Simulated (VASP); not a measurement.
OSZICAR of a VASP run on VN:

OSZICAR:
```
       N       E                     dE             d eps       ncg     rms          rms(c)
DAV:   1    -0.151659949724E+03   -0.15166E+03   -0.38476E-03  4672   0.302E-01    0.358E-01
DAV:   2    -0.151742591707E+03   -0.82642E-01   -0.30565E-01  4682   0.285E+00    0.305E+00
DAV:   3    -0.151657596661E+03    0.84995E-01   -0.21898E-01  4680   0.222E+00    0.152E-01
DAV:   4    -0.151658647241E+03   -0.10506E-02   -0.60978E-03  4448   0.265E-01    0.105E-01
DAV:   5    -0.151658650772E+03   -0.35314E-05   -0.66535E-04  4688   0.141E-01    0.266E-02
DAV:   6    -0.151658657620E+03   -0.68474E-05   -0.55933E-05  4528   0.380E-02    0.172E-02
DAV:   7    -0.151658657503E+03    0.11663E-06   -0.13947E-05  4056   0.210E-02    0.156E-02
DAV:   8    -0.151658656656E+03    0.84689E-06   -0.40132E-06  3400   0.114E-02
   1 F= -.15165866E+03 E0= -.15165863E+03  d E =-.736051E-04
```

Task: Which electronic solver shows in the log?

Result: It is blocked Davidson (ALGO = Normal, or the opening steps of other solvers). The INCAR had ALGO = Normal.

Task: How was spin treated?

Result: Without spin polarisation: there is no mag entry.

Task: Can the final energy be trusted as converged?

Result: The run converged. It stopped with EDIFF = 1E-6, NELM = 100 (PBE GGA, plane waves, VASP's PBE PAW potentials (set 64)). This holds for the electronic steps at fixed atoms: it is a static run, and forces of up to 0.32 eV/Å remain, so the energy is not that of a relaxed slab.

The cell is a thin slab with vacuum, built from VN (rock salt, which distorts at low temperature): (110) face. The run is not spin-polarised, so no magnetic state was tried.
